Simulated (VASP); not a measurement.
Computed with PW91 GGA, VASP's PBE PAW potentials (set 64) (plane waves; VASP).

A VASP calculation is set up with these files.

File KPOINTS:
```
K-points
0
G
 14 14 14
```

**INCAR**
```
SYSTEM  =  ZrN
PREC  =  Accurate; ENCUT  =  520; LREAL  =  .FALSE.
LASPH  =  .TRUE.
EDIFF  =  1E-7; NELM  =  100; ALGO  =  Normal
LMAXMIX  =  4
ISMEAR  =  1; SIGMA  =  0.1
GGA  =  91
ISIF  =  2
LWAVE  =  .FALSE.; LCHARG  =  .FALSE.
```

File POSCAR:
```
ZrN
1
    0.0000000000     2.2990220912     2.2990220912
    2.2990220912     0.0000000000     2.2990220912
    2.2990220912     2.2990220912     0.0000000000
Zr N
1 1
Direct
  0.0000000000   0.0000000000   0.0000000000
  0.5000000000   0.5000000000   0.5000000000
```

POTCAR, in this order: Zr_sv N (PBE.64 set). Program: vasp_std.

Output

File OSZICAR:
```
       N       E                     dE             d eps       ncg     rms          rms(c)
DAV:   1     0.131662267986E+03    0.13166E+03   -0.96677E+03  2504   0.141E+03
DAV:   2    -0.167425950993E+02   -0.14840E+03   -0.14038E+03  2916   0.371E+02
DAV:   3    -0.237084556608E+02   -0.69659E+01   -0.68233E+01  3320   0.773E+01
DAV:   4    -0.240288889274E+02   -0.32043E+00   -0.32017E+00  3464   0.154E+01
DAV:   5    -0.240359549811E+02   -0.70661E-02   -0.70658E-02  3344   0.204E+00    0.219E+01
DAV:   6    -0.205261374438E+02    0.35098E+01   -0.18501E+01  3052   0.343E+01    0.904E+00
DAV:   7    -0.204529806665E+02    0.73157E-01   -0.12821E+00  3248   0.894E+00    0.626E+00
DAV:   8    -0.204369901909E+02    0.15990E-01   -0.23517E-01  2936   0.432E+00    0.105E+00
DAV:   9    -0.204299726817E+02    0.70175E-02   -0.60783E-02  3248   0.161E+00    0.454E-01
DAV:  10    -0.204296430552E+02    0.32963E-03   -0.44253E-03  2892   0.750E-01    0.234E-01
DAV:  11    -0.204296150822E+02    0.27973E-04   -0.35599E-04  2892   0.218E-01    0.362E-02
DAV:  12    -0.204296114212E+02    0.36611E-05   -0.81520E-06  3508   0.276E-02    0.802E-03
DAV:  13    -0.204296113987E+02    0.22467E-07   -0.81627E-07  2992   0.858E-03
   1 F= -.20429611E+02 E0= -.20429259E+02  d E =-.105700E-02
```

OUTCAR:
```
------------------------ aborting loop because EDIFF is reached ----------------------------------------
  FORCE on cell =-STRESS in cart. coord.  units (eV):
  Direction    XX          YY          ZZ          XY          YZ          ZX
  --------------------------------------------------------------------------------------
  Total        0.0150916      0.0150916      0.0150916      0.0000000      0.0000000      0.0000000
  in kB        0.9949138      0.9949138      0.9949138      0.0000000      0.0000000      0.0000000
  external PRESSURE =       0.9949138 kB  Pullay stress =       0.0000000 kB
  volume of cell :       24.30
      direct lattice vectors                 reciprocal lattice vectors
     0.000000000  2.299022091  2.299022091    -0.217483774  0.217483774  0.217483774
     2.299022091  0.000000000  2.299022091     0.217483774 -0.217483774  0.217483774
     2.299022091  2.299022091  0.000000000     0.217483774  0.217483774 -0.217483774
  FREE ENERGIE OF THE ION-ELECTRON SYSTEM (eV)
  ---------------------------------------------------
  free  energy   TOTEN  =       -20.4296113987 eV

  energy  without entropy=      -20.4285543979  energy(sigma->0) =      -20.42925907
```
(Selected blocks of OUTCAR.)

File OUTCAR:
```
 val. band max:       11.8362751474   @ k =   0.5000   0.2143   0.0000

 cond. band min:      11.8403722504   @ k =   0.0714   0.0714   0.0000


 Fermi energy:        11.8382842839

 k-point     1 :       0.0000    0.0000    0.0000
  band No.  band energies     occupation
      1     -37.6807      2.00000
      2     -15.4002      2.00000
      3     -15.4002      2.00000
      4     -15.4002      2.00000
      5      -4.3720      2.00000
      6       9.1774      2.00000
      7       9.1774      2.00000
      8       9.1774      2.00000
      9      11.4152      2.00000
     10      11.4152      2.00000
     11      11.4152      2.00000
     12      13.3727     -0.00000

 k-point     2 :       0.0714    0.0000    0.0000
  band No.  band energies     occupation
      1     -37.6740      2.00000
      2     -15.4622      2.00000
      3     -15.4048      2.00000
      4     -15.4048      2.00000
      5      -4.2704      2.00000
      6       8.7416      2.00000
      7       8.8805      2.00000
      8       8.8805      2.00000
      9      11.5696      2.00097
     10      11.5696      2.00097
     11      11.5698      2.00098
     12      13.7484     -0.00000

 k-point     3 :       0.1429    0.0000    0.0000
  band No.  band energies     occupation
      1     -37.6551      2.00000
      2     -15.6321      2.00000
      3     -15.4177      2.00000
      4     -15.4177      2.00000
      5      -3.9864      2.00000
      6       7.8009      2.00000
      7       8.2448      2.00000
      8       8.2448      2.00000
      9      11.8518      0.77302
     10      11.9614     -0.07090
     11      11.9614     -0.07090
     12      14.6737      0.00000

 k-point     4 :       0.2143    0.0000    0.0000
  band No.  band energies     occupation
      1     -37.6277      2.00000
      2     -15.8673      2.00000
      3     -15.4362      2.00000
      4     -15.4362      2.00000
      5      -3.5734      2.00000
      6       6.7500      2.00000
...
```

The compound is ZrN in the rock salt structure. It was relaxed first. The electron count is odd and the run is not spin-polarised, which forces a metal.
